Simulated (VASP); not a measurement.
Computed with optB86b-vdW, VASP's PBE PAW potentials (set 64) (plane waves; VASP).

VASP input:

File KPOINTS:
```
Automatic mesh
0
Gamma
12 12 7
0 0 0
```

**INCAR**
```
PARAM2 = 1.0
EDIFF = 1E-7   ! SCF stop (eV)
ISMEAR = 1   ! Methfessel-Paxton
PREC = Accurate
ISIF = 4   ! ions and shape, fixed volume
ENCUT = 520   ! plane-wave cut-off (eV)
EDIFFG = -0.01   ! ionic stop
NELM = 100
LASPH = .TRUE.   ! aspherical one-centre terms
SYSTEM = Tm
LUSE_VDW = .TRUE.
ALGO = Normal
LCHARG = .FALSE.
IBRION = 2   ! conjugate gradients
GGA = MK
AGGAC = 0.0
LWAVE = .FALSE.
NSW = 30   ! most ionic steps
LREAL = .FALSE.
LMAXMIX = 6
PARAM1 = 0.1234
SIGMA = 0.1   ! width (eV)
```

File POSCAR:
```
Tm
1
    1.7593516783    -3.0472865645     0.0000000000
    1.7593516783     3.0472865645     0.0000000000
    0.0000000000     0.0000000000     5.4304738249
Tm
2
Direct
  0.3333330000   0.6666670000   0.2500000000
  0.6666670000   0.3333330000   0.7500000000
```

POTCAR, in this order: Tm_3 (PBE.64 set). Program: vasp_std.

Output

File OUTCAR:
```
 ion  position               nearest neighbor table
   1  0.333  0.667  0.250-   2 3.39   2 3.39   2 3.39   2 3.39   2 3.39   2 3.39
   2  0.667  0.333  0.750-   1 3.39   1 3.39   1 3.39   1 3.39   1 3.39   1 3.39
  LATTYP: Found a hexagonal cell.
 ALAT       =     3.5187034166
 C/A-ratio  =     1.5433167226
 Subroutine PRICEL returns:
 Original cell was already a primitive cell.
 Subroutine GETGRP returns: Found 24 space group operations
The static configuration has the point symmetry D_3d.
 The point group associated with its full space group is D_6h.
The dynamic configuration has the point symmetry D_3d.
 Subroutine INISYM returns: Found 24 space group operations
 Subroutine IBZKPT returns following result:
 Found     76 irreducible k-points:

 Following reciprocal coordinates:
            Coordinates               Weight
  0.000000  0.000000  0.000000      1.000000
  0.083333  0.000000  0.000000      6.000000
  0.166667  0.000000  0.000000      6.000000
  0.250000 -0.000000  0.000000      6.000000
  0.333333  0.000000  0.000000      6.000000
  0.416667  0.000000  0.000000      6.000000
  0.500000 -0.000000  0.000000      3.000000
  0.083333  0.083333  0.000000      6.000000
  0.166667  0.083333  0.000000     12.000000
  0.250000  0.083333  0.000000     12.000000
  0.333333  0.083333  0.000000     12.000000
  0.416667  0.083333  0.000000     12.000000
  0.166667  0.166667  0.000000      6.000000
  0.250000  0.166667  0.000000     12.000000
  0.333333  0.166667  0.000000     12.000000
  0.416667  0.166667  0.000000      6.000000
  0.250000  0.250000  0.000000      6.000000
  0.333333  0.250000  0.000000     12.000000
  0.333333  0.333333  0.000000      2.000000
  0.000000  0.000000  0.142857      2.000000
  0.083333  0.000000  0.142857     12.000000
  0.166667  0.000000  0.142857     12.000000
...
```

**OSZICAR**
```
       N       E                     dE             d eps       ncg     rms          rms(c)
DAV:   1     0.708480131468E+02    0.70848E+02   -0.84901E+03  1984   0.131E+03
DAV:   2     0.685719393017E+00   -0.70162E+02   -0.69060E+02  2073   0.404E+02
DAV:   3    -0.388350575905E+01   -0.45692E+01   -0.42403E+01  3214   0.628E+01
DAV:   4    -0.399490389098E+01   -0.11140E+00   -0.10856E+00  3170   0.848E+00
DAV:   5    -0.399599468483E+01   -0.10908E-02   -0.10877E-02  2829   0.740E-01    0.244E+01
DAV:   6    -0.400792832829E+01   -0.11934E-01   -0.27503E-02  3154   0.197E+00    0.145E+01
DAV:   7    -0.402631286535E+01   -0.18385E-01   -0.52937E-02  3059   0.272E+00    0.375E-01
DAV:   8    -0.402628537796E+01    0.27487E-04   -0.30977E-03  2571   0.498E-01    0.691E-02
DAV:   9    -0.402632600818E+01   -0.40630E-04   -0.20909E-04  3192   0.151E-01    0.285E-02
DAV:  10    -0.402632463263E+01    0.13756E-05   -0.31855E-05  2878   0.530E-02    0.441E-02
DAV:  11    -0.402632495180E+01   -0.31917E-06   -0.43593E-06  2535   0.196E-02    0.193E-03
DAV:  12    -0.402632517859E+01   -0.22679E-06   -0.34375E-07  2116   0.615E-03    0.860E-04
DAV:  13    -0.402632517641E+01    0.21839E-08   -0.31026E-08  1483   0.245E-03
   1 F= -.40263252E+01 E0= -.40253366E+01  d E =-.402633E+01
       N       E                     dE             d eps       ncg     rms          rms(c)
DAV:   1    -0.402740243370E+01   -0.10773E-02   -0.33848E-02  2111   0.146E+00    0.138E-01
DAV:   2    -0.402693993475E+01    0.46250E-03   -0.12524E-03  2969   0.470E-01    0.830E-02
DAV:   3    -0.402669019306E+01    0.24974E-03   -0.26685E-04  3017   0.157E-01    0.448E-02
DAV:   4    -0.402669113339E+01   -0.94033E-06   -0.43171E-05  2855   0.538E-02    0.182E-02
DAV:   5    -0.402669079167E+01    0.34172E-06   -0.15128E-06  3167   0.131E-02    0.101E-03
DAV:   6    -0.402669075755E+01    0.34124E-07   -0.13109E-07  1366   0.326E-03
   2 F= -.40266908E+01 E0= -.40257846E+01  d E =-.365581E-03
       N       E                     dE             d eps       ncg     rms          rms(c)
DAV:   1    -0.402714059491E+01   -0.44980E-03   -0.17563E-02  2091   0.105E+00    0.993E-02
DAV:   2    -0.402689962557E+01    0.24097E-03   -0.65144E-04  2959   0.339E-01    0.599E-02
DAV:   3    -0.402676880669E+01    0.13082E-03   -0.14075E-04  2999   0.114E-01    0.322E-02
DAV:   4    -0.402676944581E+01   -0.63911E-06   -0.22739E-05  2843   0.389E-02    0.132E-02
DAV:   5    -0.402676924396E+01    0.20185E-06   -0.77080E-07  2936   0.940E-03    0.796E-04
DAV:   6    -0.402676921981E+01    0.24147E-07   -0.76070E-08  1257   0.261E-03
   3 F= -.40267692E+01 E0= -.40259352E+01  d E =-.444043E-03
```

OUTCAR:
```
------------------------ aborting loop because EDIFF is reached ----------------------------------------
  FORCE on cell =-STRESS in cart. coord.  units (eV):
  Direction    XX          YY          ZZ          XY          YZ          ZX
  --------------------------------------------------------------------------------------
  Total        0.0901549      0.0901549      0.0900577      0.0000000      0.0000000      0.0000000
  in kB        2.4806542      2.4806543      2.4779785      0.0000000      0.0000000      0.0000000
  external PRESSURE =       2.4797623 kB  Pullay stress =       0.0000000 kB
  volume of cell :       58.23
      direct lattice vectors                 reciprocal lattice vectors
     1.755010288 -3.039767055 -0.000000000     0.284898615 -0.164486288  0.000000000
     1.755010288  3.039767055  0.000000000     0.284898615  0.164486288 -0.000000000
     0.000000000  0.000000000  5.457373915     0.000000000 -0.000000000  0.183238315
 POSITION                                       TOTAL-FORCE (eV/Angst)
 -----------------------------------------------------------------------------------
      1.75501      1.01326      1.36434        -0.000000     -0.000000      0.000000
      1.75501     -1.01326      4.09303         0.000000      0.000000      0.000000
 -----------------------------------------------------------------------------------
    total drift:                                0.000000      0.000068     -0.000012
  FREE ENERGIE OF THE ION-ELECTRON SYSTEM (eV)
  ---------------------------------------------------
  free  energy   TOTEN  =        -4.0267692198 eV

  energy  without entropy=       -4.0242672125  energy(sigma->0) =       -4.02593522

 reached required accuracy - stopping structural energy minimisation
```
(Selected blocks of OUTCAR.)

**CONTCAR**
```
Tm
   1.00000000000000
     1.7550102876728273   -3.0397670553958740   -0.0000000000000000
     1.7550102876728273    3.0397670553958740    0.0000000000000000
     0.0000000000000000    0.0000000000000000    5.4573739153274508
  Tm
     2
Direct
     0.3333330000000032    0.6666669999999968    0.2500000000000000
     0.6666669999999968    0.3333330000000032    0.7500000000000000
```

**OUTCAR**
```
 val. band max:        2.9729156943   @ k =   0.3333   0.0000   0.4286

 cond. band min:       2.9839979051   @ k =   0.3333   0.1667   0.4286


 Fermi energy:         2.9790888110

 k-point     1 :       0.0000    0.0000    0.0000
  band No.  band energies     occupation
      1     -22.6510      2.00000
      2     -22.1140      2.00000
      3     -22.1140      2.00000
      4     -22.0064      2.00000
      5     -22.0064      2.00000
      6     -21.9573      2.00000
      7      -2.7815      2.00000
      8       0.6152      2.00000
      9       4.0940     -0.00000
     10       5.0110      0.00000
     11       5.0110      0.00000
     12       5.4920      0.00000
     13       5.7796      0.00000

 k-point     2 :       0.0833    0.0000    0.0000
  band No.  band energies     occupation
      1     -22.6370      2.00000
      2     -22.1416      2.00000
      3     -22.1236      2.00000
      4     -22.0359      2.00000
      5     -22.0098      2.00000
      6     -21.9643      2.00000
      7      -2.6097      2.00000
      8       0.7847      2.00000
      9       3.9161     -0.00000
     10       4.5914     -0.00000
     11       5.1738      0.00000
     12       5.5582      0.00000
     13       5.8028      0.00000

 k-point     3 :       0.1667    0.0000    0.0000
  band No.  band energies     occupation
      1     -22.5968      2.00000
      2     -22.2173      2.00000
      3     -22.1491      2.00000
      4     -22.1143      2.00000
      5     -22.0199      2.00000
      6     -21.9853      2.00000
      7      -2.1159      2.00000
      8       1.2431      2.00000
      9       3.4688     -0.00000
     10       3.9385     -0.00000
     11       5.0792      0.00000
     12       5.5962      0.00000
     13       5.6565      0.00000

 k-point     4 :       0.2500   -0.0000    0.0000
  band No.  band energies     occupation
      1     -22.5359      2.00000
      2     -22.3212      2.00000
      3     -22.2170      2.00000
...
```

The 4f electrons are frozen in the core of the lanthanide potential, so 4f levels and their magnetism are missing. Tm is a metal: the band edges printed above are only the mesh levels nearest the Fermi energy, not a gap.

The crystal is elemental Tm in the hcp structure. This run relaxes its cell shape and ions at fixed volume. Symmetry was kept, so distortions that lower it aren't found.
